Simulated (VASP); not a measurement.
Here is a VASP 6.6.1 calculation.

The input INCAR:

```
PREC = Accurate ; ENCUT = 520
EDIFF = 1E-6 ; ISMEAR = 0
SIGMA = 0.1 ; LREAL = False
LASPH = True ; NELM = 80
ALGO = Normal ; ISIF = 2
LWAVE = False ; LCHARG = False
GGA = PE ; NBANDS = 22
```

The input KPOINTS:

```
Automatic mesh
0
Gamma
  8 8 8
```

The input POSCAR:

```
Be6Ge
1.0
    4.9010903272      0.0000000000      0.0000000000
    0.0000000000      4.9010903272      0.0000000000
    0.0000000000      0.0000000000      4.9010903272
Be Ge
6 1
Direct
    0.8021625693      0.5000000000      0.5000000000
    0.1978374307      0.5000000000      0.5000000000
    0.5000000000      0.5000000000      0.8021625693
    0.5000000000      0.5000000000      0.1978374307
    0.5000000000      0.1978374307      0.5000000000
    0.5000000000      0.8021625693      0.5000000000
    0.0000000000      0.0000000000      0.0000000000
```

Potentials or basis: VASP PAW PBE potentials, release 64 (Be, Ge_d).

Run with:

```console
$ cat potpaw_PBE.64/Be/POTCAR potpaw_PBE.64/Ge_d/POTCAR > POTCAR
$ mpirun -np 1 vasp_std > vasp.out
```

**Question.** What does it give for the largest force?

**Answer.** 0.007 eV/Å.

**Question.** What does it give for the band gap on the k mesh?

**Answer.** None (metal or under the smearing width).

**Question.** Predict the pressure.

**Answer.** 0.0 GPa.

Forces on the atoms (eV/Å):
```
Be   0.007  0.000  0.000
Be  -0.007  0.000  0.000
Be   0.000  0.000  0.007
Be   0.000  0.000 -0.007
Be   0.000 -0.007  0.000
Be   0.000  0.007  0.000
Ge   0.000  0.000  0.000
```

Timing: the PBE single point behind this (7 atoms in its input) took 54 s of wall time on one MPI rank of Intel Xeon 6975P-C (Granite Rapids). The host was shared with other jobs, which can slow a run.
